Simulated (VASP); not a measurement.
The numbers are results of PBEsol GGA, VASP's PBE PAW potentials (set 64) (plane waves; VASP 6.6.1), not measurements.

A VASP calculation is set up with these files.

POSCAR:
```
Ni3Sn
1
    2.6137493987    -4.5271472251     0.0000000000
    2.6137493987     4.5271472251    -0.0000000000
   -0.0000000000     0.0000000000     4.1915504585
Ni Sn
6 2
Direct
  0.8403553571   0.6807107143   0.2500000000
  0.1596446429   0.8403553571   0.7500000000
  0.3192892857   0.1596446429   0.2500000000
  0.1596446429   0.3192892857   0.7500000000
  0.8403553571   0.1596446429   0.2500000000
  0.6807107143   0.8403553571   0.7500000000
  0.3333330000   0.6666670000   0.2500000000
  0.6666670000   0.3333330000   0.7500000000
```

KPOINTS:
```
Automatic
0
gamma
  8 8 8
```

### INCAR
```
NELM  =  100
EDIFF  =  1E-7   # SCF stop (eV)
ENCUT  =  400   # plane-wave cut-off (eV)
LWAVE  =  F
PREC  =  Accurate
LEFG  =  T
GGA  =  PS   # PBEsol
LORBIT  =  11   # lm-projected
LASPH  =  T
LREAL  =  F   # projection in real space or not
LCHARG  =  T
ISIF  =  2
ALGO  =  Normal   # blocked Davidson
LMAXMIX  =  4   # l cut-off of mixed one-centre charges
NEDOS  =  601
SYSTEM  =  Ni3Sn
ISMEAR  =  -5   # tetrahedra, Bloechl
```

POTCAR, in this order: Ni Sn_d (PBE.64 set). Program: vasp_std.

The run wrote:

**OSZICAR**
```
       N       E                     dE             d eps       ncg     rms          rms(c)
DAV:   1     0.762970344693E+03    0.76297E+03   -0.33318E+04  5232   0.233E+03
DAV:   2     0.604873808932E+02   -0.70248E+03   -0.68454E+03  5200   0.559E+02
DAV:   3    -0.483498429169E+02   -0.10884E+03   -0.10569E+03  5232   0.216E+02
DAV:   4    -0.532252048464E+02   -0.48754E+01   -0.48409E+01  5760   0.518E+01
DAV:   5    -0.533464628025E+02   -0.12126E+00   -0.12106E+00  6144   0.745E+00    0.242E+01
DAV:   6    -0.531239193829E+02    0.22254E+00   -0.96962E+01  5748   0.917E+01    0.215E+01
DAV:   7    -0.472454799774E+02    0.58784E+01   -0.28581E+01  5628   0.551E+01    0.503E+00
DAV:   8    -0.472148598291E+02    0.30620E-01   -0.13347E+00  5672   0.617E+00    0.191E+00
DAV:   9    -0.471736354273E+02    0.41224E-01   -0.14261E-01  6356   0.362E+00    0.580E-01
DAV:  10    -0.471716573533E+02    0.19781E-02   -0.85794E-03  5500   0.723E-01    0.376E-01
DAV:  11    -0.471699373881E+02    0.17200E-02   -0.27807E-03  7152   0.478E-01    0.944E-02
DAV:  12    -0.471699040555E+02    0.33333E-04   -0.29170E-04  6380   0.141E-01    0.189E-02
DAV:  13    -0.471699018317E+02    0.22239E-05   -0.12015E-05  7072   0.250E-02    0.747E-03
DAV:  14    -0.471699005411E+02    0.12905E-05   -0.88438E-07  6296   0.782E-03    0.293E-03
DAV:  15    -0.471699001509E+02    0.39020E-06   -0.66143E-08  2960   0.197E-03    0.775E-04
DAV:  16    -0.471698997840E+02    0.36699E-06   -0.20092E-08  2868   0.873E-04    0.415E-04
DAV:  17    -0.471698997783E+02    0.56589E-08   -0.65192E-09  2816   0.685E-04
   1 F= -.47169900E+02 E0= -.47169900E+02  d E =0.000000E+00
```

**OUTCAR**
```
------------------------ aborting loop because EDIFF is reached ----------------------------------------
  FORCE on cell =-STRESS in cart. coord.  units (eV):
  Direction    XX          YY          ZZ          XY          YZ          ZX
  --------------------------------------------------------------------------------------
  Total       -0.0530543     -0.0530543      0.0649180      0.0000000      0.0000000      0.0000000
  in kB       -0.8569150     -0.8569152      1.0485331      0.0000000      0.0000000      0.0000000
  external PRESSURE =      -0.2217657 kB  Pullay stress =       0.0000000 kB
  volume of cell :       99.20
      direct lattice vectors                 reciprocal lattice vectors
     2.613749399 -4.527147225  0.000000000     0.191296075 -0.110444829  0.000000000
     2.613749399  4.527147225  0.000000000     0.191296075  0.110444829  0.000000000
     0.000000000  0.000000000  4.191550459     0.000000000  0.000000000  0.238575203
  FREE ENERGIE OF THE ION-ELECTRON SYSTEM (eV)
  ---------------------------------------------------
  free  energy   TOTEN  =       -47.1698997783 eV

  energy  without entropy=      -47.1698997783  energy(sigma->0) =      -47.16989978

 total charge

# of ion       s       p       d       tot
------------------------------------------
    1        0.453   0.486   8.438   9.377
    2        0.453   0.486   8.438   9.377
    3        0.453   0.486   8.438   9.377
    4        0.453   0.486   8.438   9.377
    5        0.453   0.486   8.438   9.377
    6        0.453   0.486   8.438   9.377
    7        1.076   1.353  10.131  12.560
    8        1.076   1.353  10.131  12.560
--------------------------------------------------
tot          4.871   5.621  70.891  81.383

 Electric field gradients after diagonalization (V/A^2)
 (convention: |V_zz| > |V_xx| > |V_yy|)
----------------------------------------------------------------------
 ion       V_xx      V_yy      V_zz     asymmetry (V_yy - V_xx)/ V_zz
----------------------------------------------------------------------
   1       3.919     1.572    -5.490       0.427
   2       3.918     1.568    -5.487       0.428
   3       3.919     1.572    -5.490       0.427
   4       3.919     1.572    -5.490       0.427
   5       3.918     1.568    -5.487       0.428
   6       3.919     1.572    -5.490       0.427
   7       7.890     7.883   -15.773       0.000
   8       7.890     7.883   -15.773       0.000
```
(Selected blocks of OUTCAR.)

### OUTCAR
```
 val. band max:       11.1350652760   @ k =   0.0000   0.0000   0.0000

 cond. band min:      10.9143511479   @ k =   0.0000   0.0000   0.5000


 Fermi energy:        11.0098318913

 k-point     1 :       0.0000    0.0000    0.0000
  band No.  band energies     occupation
      1     -10.2931      2.00000
      2     -10.2786      2.00000
      3     -10.2786      2.00000
      4     -10.2774      2.00000
      5     -10.2774      2.00000
      6     -10.2666      2.00000
      7     -10.2666      2.00000
      8     -10.2444      2.00000
      9     -10.2055      2.00000
     10     -10.2055      2.00000
     11      -0.7097      2.00000
     12       3.3838      2.00000
     13       6.5432      2.00000
     14       6.5432      2.00000
     15       6.7558      2.00000
     16       6.7558      2.00000
     17       6.8646      2.00000
     18       7.1861      2.00000
     19       7.3648      2.00000
     20       7.8860      2.00000
     21       7.8860      2.00000
     22       8.2099      2.00000
     23       8.2099      2.00000
     24       8.5097      2.00000
     25       8.5698      2.00000
     26       8.6153      2.00000
     27       8.8798      2.00000
     28       9.0688      2.00000
     29       9.0688      2.00000
     30       9.1184      2.00000
     31       9.1184      2.00000
     32       9.8014      2.00000
     33       9.8014      2.00000
     34       9.9039      2.00000
     35       9.9039      2.00000
     36       9.9963      2.00000
     37       9.9963      2.00000
     38      10.1439      2.00000
     39      10.1439      2.00000
     40      10.4315      2.00000
     41      10.6292      2.00000
     42      10.7589      2.00000
     43      10.7694      2.00000
     44      11.1351      1.23191
     45      11.2352      0.00000
     46      11.2352      0.00000
     47      12.0069      0.00000
     48      12.0069      0.00000
     49      13.6005      0.00000
     50      15.5962      0.00000
     51      17.1024      0.00000
...
```

For a metal the tetrahedron method with Blöchl corrections gives inexact stress and forces. Unless said otherwise, spin-orbit coupling is left out, though it shifts the bands of the heavy elements here.

The compound is Ni3Sn in the sg194 structure. It was relaxed first. The run is not spin-polarised, so no magnetic state was tried.
